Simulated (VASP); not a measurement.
VASP runs on CuAu (L1_0) share one base input (PBE GGA, plane waves, VASP's PBE PAW potentials (set 64)) and change the settings named in each case.

INCAR:
```
SYSTEM = CuAu
PREC = Accurate
ENCUT = 400
EDIFF = 1E-6
NELM = 100
ALGO = Normal
LREAL = .FALSE.
LASPH = .TRUE.
ISMEAR = 1
SIGMA = 0.1
GGA = PE
LMAXMIX = 6
LWAVE = .FALSE.
LCHARG = .FALSE.
ISIF = 2
```

### POSCAR
```
CuAu
1
    2.8216350000     0.0000000000     0.0000000000
    0.0000000000     2.8129030000     0.0000000000
    0.0000000000     0.0000000000     3.6728890000
Cu Au
1 1
Direct
  0.0000000000   0.0000000000   0.0000000000
  0.5176750000   0.5000000000   0.5000000000
```

File KPOINTS:
```
Automatic mesh
0
Gamma
12 12 9
0 0 0
```

POTCAR, in this order: Cu Au (PBE.64 set). Program: vasp_std.

```json
[
 {"change": "base run", "E(σ→0) (eV/atom)": "-3.5216", "pressure (GPa)": "4.27", "largest force (eV/Å)": "0.179", "−TS (eV)": "-0.0004"},
 {"change": "LDAU = .TRUE., LDAUJ = 0 0, LDAUL = 2 -1, LDAUTYPE = 2, LDAUU = 1.0 0", "E(σ→0) (eV/atom)": "-3.3505", "pressure (GPa)": "3.91", "largest force (eV/Å)": "0.175", "−TS (eV)": "-0.0003"},
 {"change": "LDAU = .TRUE., LDAUJ = 0 0, LDAUL = 2 -1, LDAUTYPE = 2, LDAUU = 2.0 0", "E(σ→0) (eV/atom)": "-3.1871", "pressure (GPa)": "3.63", "largest force (eV/Å)": "0.171", "−TS (eV)": "-0.0003"},
 {"change": "LDAU = .TRUE., LDAUJ = 0 0, LDAUL = 2 -1, LDAUTYPE = 2, LDAUU = 3.0 0", "E(σ→0) (eV/atom)": "-3.0316", "pressure (GPa)": "3.36", "largest force (eV/Å)": "0.167", "−TS (eV)": "-0.0002"},
 {"change": "LDAU = .TRUE., LDAUJ = 0 0, LDAUL = 2 -1, LDAUTYPE = 2, LDAUU = 4.0 0", "E(σ→0) (eV/atom)": "-2.8838", "pressure (GPa)": "3.07", "largest force (eV/Å)": "0.164", "−TS (eV)": "0.0001"},
 {"change": "LDAU = .TRUE., LDAUJ = 0 0, LDAUL = 2 -1, LDAUTYPE = 2, LDAUU = 5.0 0", "E(σ→0) (eV/atom)": "-2.7436", "pressure (GPa)": "2.81", "largest force (eV/Å)": "0.162", "−TS (eV)": "0.0000"},
 {"change": "LDAU = .TRUE., LDAUJ = 0 0, LDAUL = 2 -1, LDAUTYPE = 2, LDAUU = 6.0 0", "E(σ→0) (eV/atom)": "-2.6110", "pressure (GPa)": "2.49", "largest force (eV/Å)": "0.159", "−TS (eV)": "-0.0002"},
 {"change": "LDAU = .TRUE., LDAUJ = 0 0, LDAUL = 2 -1, LDAUTYPE = 2, LDAUU = 8.0 0", "E(σ→0) (eV/atom)": "-2.3681", "pressure (GPa)": "?", "largest force (eV/Å)": "?", "−TS (eV)": "-0.0002"},
 {"change": "LDAU = .TRUE., LDAUJ = 0 0, LDAUL = 2 -1, LDAUTYPE = 2, LDAUU = 5.0 0, LMAXMIX = 2", "E(σ→0) (eV/atom)": "-2.7436", "pressure (GPa)": "2.82", "largest force (eV/Å)": "0.161", "−TS (eV)": "0.0000"}
]
```

Problem. What belongs in the gaps?

Solution. 
- LDAU = .TRUE., LDAUJ = 0 0, LDAUL = 2 -1, LDAUTYPE = 2, LDAUU = 8.0 0, pressure (GPa): 2.03
- LDAU = .TRUE., LDAUJ = 0 0, LDAUL = 2 -1, LDAUTYPE = 2, LDAUU = 8.0 0, largest force (eV/Å): 0.153

Energies of different potentials or functionals have different zeros. Unless said otherwise, spin-orbit coupling is left out, though it shifts the bands of the heavy elements here.

Left out are runs that ran out of time, are held back, or changed the cell or the kind of run, fixed moments of cells without a moment, rows past the twelfth, gaps on odd meshes, pressures of charged cells and columns that move by less than the noise.

The compound is CuAu in the L1_0 structure. The cell was not relaxed at this level, it is distorted from the ideal structure.
